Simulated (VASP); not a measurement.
Method: AM05 GGA, VASP's PBE PAW potentials (set 64) (plane waves; VASP).

Input for VASP

File KPOINTS:
```
Automatic mesh
0
Gamma
9 9 9
0 0 0
```

POSCAR:
```
PbS
1
    0.0000000000     2.9595576385     2.9595576385
    2.9595576385     0.0000000000     2.9595576385
    2.9595576385     2.9595576385     0.0000000000
Pb S
1 1
Direct
  0.0000000000   0.0000000000   0.0000000000
  0.5000000000   0.5000000000   0.5000000000
```

### INCAR
```
EDIFF=1E-7
ALGO=Normal
LREAL=.False.
NELM=100
SYSTEM=PbS
ENCUT=520   # plane-wave cut-off (eV)
ISIF=2
NEDOS=601   # DOS grid
GGA=AM
LASPH=.True.
LWAVE=.False.
ISMEAR=-5   # tetrahedra, Bloechl
LCHARG=.True.
LMAXMIX=4
LORBIT=11   # lm-projected
PREC=Accurate
```

POTCAR, in this order: Pb_d S (PBE.64 set). Program: vasp_std.

The resulting files:

### OUTCAR
```
 ion  position               nearest neighbor table
   1  0.000  0.000  0.000-   2 2.96   2 2.96   2 2.96   2 2.96   2 2.96   2 2.96
   2  0.500  0.500  0.500-   1 2.96   1 2.96   1 2.96   1 2.96   1 2.96   1 2.96
  LATTYP: Found a face centered cubic cell.
 ALAT       =     5.9191152770
 Subroutine PRICEL returns:
 Original cell was already a primitive cell.
 Subroutine GETGRP returns: Found 48 space group operations
The static configuration has the point symmetry O_h .
The dynamic configuration has the point symmetry O_h .
 Subroutine INISYM returns: Found 48 space group operations
 Subroutine IBZKPT returns following result:
 Found     35 irreducible k-points:

 Following reciprocal coordinates:
            Coordinates               Weight
  0.000000  0.000000  0.000000      1.000000
  0.111111  0.000000  0.000000      8.000000
  0.222222  0.000000  0.000000      8.000000
  0.333333  0.000000  0.000000      8.000000
  0.444444  0.000000  0.000000      8.000000
  0.111111  0.111111  0.000000      6.000000
  0.222222  0.111111  0.000000     24.000000
  0.333333  0.111111  0.000000     24.000000
  0.444444  0.111111  0.000000     24.000000
 -0.444444  0.111111  0.000000     24.000000
 -0.333333  0.111111  0.000000     24.000000
 -0.222222  0.111111  0.000000     24.000000
 -0.111111  0.111111  0.000000     12.000000
  0.222222  0.222222  0.000000      6.000000
  0.333333  0.222222  0.000000     24.000000
  0.444444  0.222222  0.000000     24.000000
 -0.444444  0.222222  0.000000     24.000000
 -0.333333  0.222222  0.000000     24.000000
 -0.222222  0.222222  0.000000     12.000000
  0.333333  0.333333  0.000000      6.000000
  0.444444  0.333333  0.000000     24.000000
 -0.444444  0.333333  0.000000     24.000000
 -0.333333  0.333333  0.000000     12.000000
  0.444444  0.444444  0.000000      6.000000
 -0.444444  0.444444  0.000000     12.000000
  0.333333  0.222222  0.111111     24.000000
  0.444444  0.222222  0.111111     48.000000
 -0.444444  0.222222  0.111111     48.000000
  0.444444  0.333333  0.111111     24.000000
 -0.444444  0.333333  0.111111     48.000000
 -0.333333  0.333333  0.111111     48.000000
 -0.222222  0.333333  0.111111     24.000000
 -0.444444  0.444444  0.111111     24.000000
 -0.333333  0.444444  0.111111     24.000000
 -0.333333  0.444444  0.222222     24.000000
   k-points           NKPTS =     35   k-points in BZ     NKDIM =     35   number of bands    NBANDS=     14
   number of dos      NEDOS =    601   number of ions     NIONS =      2
   total plane-waves  NPLWV =  32768
   dimension x,y,z NGX =    32 NGY =   32 NGZ =   32
   dimension x,y,z NGXF=    64 NGYF=   64 NGZF=   64
   ions per type =               1   1
   PREC   = accura    normal or accurate (medium, high low for compatibility)
   ISTART =      0    job   : 0-new  1-cont  2-samecut
   ICHARG =      2    charge: 1-file 2-atom 10-const
   ISPIN  =      1    spin polarized calculation?
   LNONCOLLINEAR =      F non collinear calculations
   LSORBIT =      F    spin-orbit coupling
   INIWAV =      1    electr: 0-lowe 1-rand  2-diag
   ENCUT  =  520.0 eV  38.22 Ry    6.18 a.u.   7.78  7.78  7.78*2*pi/ulx,y,z
   NELM   =    100;   NELMIN=  2; NELMDL= -5     # of ELM steps
   EDIFF  = 0.1E-06   stopping-criterion for ELM
   LREAL  =      F    real-space projection
   NLSPLINE    = F    spline interpolate recip. space projectors
   LMAXMIX     =    4 max onsite mixed and CHGCAR
   VOSKOWN=      0    Vosko Wilk Nusair interpolation
   EDIFFG = 0.1E-05   stopping-criterion for IOM
   NSW    =      0    number of steps for IOM
   NBLOCK =      1;   KBLOCK =      1    inner block; outer block
   IBRION =     -1    ionic relax: 0-MD 1-quasi-New 2-CG
...
```

OSZICAR:
```
       N       E                     dE             d eps       ncg     rms          rms(c)
DAV:   1     0.156932276787E+03    0.15693E+03   -0.99485E+03   980   0.152E+03
DAV:   2     0.411572825841E+01   -0.15282E+03   -0.14977E+03  1022   0.357E+02
DAV:   3    -0.896445931560E+01   -0.13080E+02   -0.13015E+02  1310   0.108E+02
DAV:   4    -0.928803895768E+01   -0.32358E+00   -0.32335E+00  1072   0.198E+01
DAV:   5    -0.930075781278E+01   -0.12719E-01   -0.12719E-01  1466   0.391E+00    0.447E+00
DAV:   6    -0.890315075268E+01    0.39761E+00   -0.12174E+00  1482   0.871E+00    0.305E+00
DAV:   7    -0.890346013072E+01   -0.30938E-03   -0.12646E-01  1068   0.210E+00    0.166E+00
DAV:   8    -0.890643666408E+01   -0.29765E-02   -0.14124E-02  1046   0.152E+00    0.173E-01
DAV:   9    -0.890628703103E+01    0.14963E-03   -0.25358E-03  1560   0.525E-01    0.818E-02
DAV:  10    -0.890647604094E+01   -0.18901E-03   -0.35042E-04  1004   0.125E-01    0.372E-02
DAV:  11    -0.890649115037E+01   -0.15109E-04   -0.69595E-05  1230   0.967E-02    0.134E-02
DAV:  12    -0.890649332671E+01   -0.21763E-05   -0.57778E-06  1088   0.249E-02    0.256E-03
DAV:  13    -0.890649356325E+01   -0.23655E-06   -0.25680E-07  1144   0.594E-03    0.149E-03
DAV:  14    -0.890649367008E+01   -0.10682E-06   -0.26873E-07   950   0.316E-03    0.757E-04
DAV:  15    -0.890649367701E+01   -0.69272E-08   -0.56389E-09   664   0.880E-04
   1 F= -.89064937E+01 E0= -.89064937E+01  d E =0.000000E+00
```

File OUTCAR:
```
------------------------ aborting loop because EDIFF is reached ----------------------------------------
  FORCE on cell =-STRESS in cart. coord.  units (eV):
  Direction    XX          YY          ZZ          XY          YZ          ZX
  --------------------------------------------------------------------------------------
  Total        0.0122022      0.0122022      0.0122022      0.0000000     -0.0000000      0.0000000
  in kB        0.3770844      0.3770844      0.3770844      0.0000000     -0.0000000      0.0000000
  external PRESSURE =       0.3770844 kB  Pullay stress =       0.0000000 kB
  volume of cell :       51.85
      direct lattice vectors                 reciprocal lattice vectors
     0.000000000  2.959557639  2.959557639    -0.168944167  0.168944167  0.168944167
     2.959557639  0.000000000  2.959557639     0.168944167 -0.168944167  0.168944167
     2.959557639  2.959557639  0.000000000     0.168944167  0.168944167 -0.168944167
  FREE ENERGIE OF THE ION-ELECTRON SYSTEM (eV)
  ---------------------------------------------------
  free  energy   TOTEN  =        -8.9064936770 eV

  energy  without entropy=       -8.9064936770  energy(sigma->0) =       -8.90649368

 total charge

# of ion       s       p       d       tot
------------------------------------------
    1        1.479   0.514   9.846  11.839
    2        1.343   2.320   0.000   3.663
--------------------------------------------------
tot          2.822   2.834   9.846  15.502
```
(Selected blocks of OUTCAR.)

The compound is PbS in the rock salt structure. It was relaxed first.
